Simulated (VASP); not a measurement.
These are LDA (Ceperley-Alder, Perdew-Zunger), VASP's LDA PAW potentials (set 64) (plane waves; VASP 6.6.1) values and carry that method's errors.

A VASP calculation is set up with these files.

**KPOINTS**
```
Automatic mesh
0
Gamma
9 9 2
0 0 0
```

**INCAR**
```
SYSTEM  =  MoN
LWAVE  =  .FALSE.
ISIF  =  2   # forces and stress, cell fixed
LCHARG  =  .FALSE.
EDIFF  =  1E-6   # SCF stop (eV)
LREAL  =  .FALSE.
ISMEAR  =  -1   # Fermi-Dirac
PREC  =  Accurate
LASPH  =  .TRUE.
NELM  =  100   # most electronic steps
LMAXMIX  =  4
ALGO  =  Normal   # blocked Davidson
SIGMA  =  0.1
ENCUT  =  400   # plane-wave cut-off (eV)
```

POSCAR:
```
MoN
1
    2.8625680000     0.0000000000     0.0000000000
   -1.4312840000     2.4790560000     0.0000000000
    0.0000000000     0.0000000000    11.4506320000
Mo N
4 4
Direct
  0.0000000000   0.0000000000   0.2500000000
  0.0000000000   0.0000000000   0.7500000000
  0.0000000000   0.0000000000   0.5000000000
  0.0000000000   0.0000000000   0.0000000000
  0.3333330000   0.6666670000   0.3698500000
  0.6666670000   0.3333330000   0.6301500000
  0.6666670000   0.3333330000   0.8698500000
  0.3333330000   0.6666670000   0.1301500000
```

File KPOINTS_OPT:
```
k-points along high-symmetry lines
6
Line-mode
Reciprocal
  0.000000   0.000000   0.000000 ! GAMMA
  0.500000   0.000000   0.000000 ! M

  0.500000   0.000000   0.000000 ! M
  0.333333   0.333333   0.000000 ! K

  0.333333   0.333333   0.000000 ! K
  0.000000   0.000000   0.000000 ! GAMMA

  0.000000   0.000000   0.000000 ! GAMMA
  0.000000   0.000000   0.500000 ! A

  0.000000   0.000000   0.500000 ! A
  0.500000   0.000000   0.500000 ! L

  0.500000   0.000000   0.500000 ! L
  0.333333   0.333333   0.500000 ! H

  0.333333   0.333333   0.500000 ! H
  0.000000   0.000000   0.500000 ! A

  0.500000   0.000000   0.500000 ! L
  0.500000   0.000000   0.000000 ! M

  0.333333   0.333333   0.500000 ! H
  0.333333   0.333333   0.000000 ! K
```

POTCAR, in this order: Mo_sv N (LDA.64 set). Program: vasp_std.

Task: What will the output report for the number of irreducible k-points (NKPTS), largest plane-wave count, number of space-group operations, FFT grid (NGX, NGY, NGZ)?

Result: 
```
Item                                          Result
--------------------------------------  ------------
number of irreducible k-points (NKPTS)            24
largest plane-wave count                        1501
number of space-group operations                  24
FFT grid (NGX, NGY, NGZ)                20 × 20 × 80
```

The structure comes from a computed database's MoN entry; how it stands against other phases isn't given here. The cell was not relaxed at this level.
